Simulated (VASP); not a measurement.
**SrZrN₂ (space group R-3m): computed properties**

These are PBEsol GGA, VASP's PBE PAW potentials (set 64) (plane waves; VASP 6.6.1) values and carry that method's errors.

space group: R-3m (166)
cell: a = b = 3.351 Å, c = 17.628 Å, α = β = 90.00°, γ = 120.00°
volume per atom: 14.29 Å^3/atom
band gap (over mesh and band path): 0.16 eV
smallest direct gap (over mesh and band path): 0.64 eV
band-edge character without spin-orbit coupling: indirect, Γ to F
band gap with spin-orbit coupling: 0.14 eV
density: 6.01 g/cm³

Space group R-3m, hexagonal axes (No. 166); a = 3.3512 Å, b = 3.3512 Å, c = 17.6280 Å, α = 90.00°, β = 90.00°, γ = 120.00°

| atom | site | symmetry | x | y | z |
|---|---|---|---|---|---|
| Sr | 3a | -3m | 0.0000 | 0.0000 | 0.0000 |
| Zr | 3b | -3m | 0.0000 | 0.0000 | 0.5000 |
| N | 6c | 3m | 0.0000 | 0.0000 | 0.2335 |
(The calculation used a cell of 4 atoms; values per cell refer to that cell.)

The structure comes from a computed database's SrZrN2 entry (R-3m); how it stands against other phases isn't given here. It was relaxed first. Symmetry was kept, so distortions that lower it aren't found.
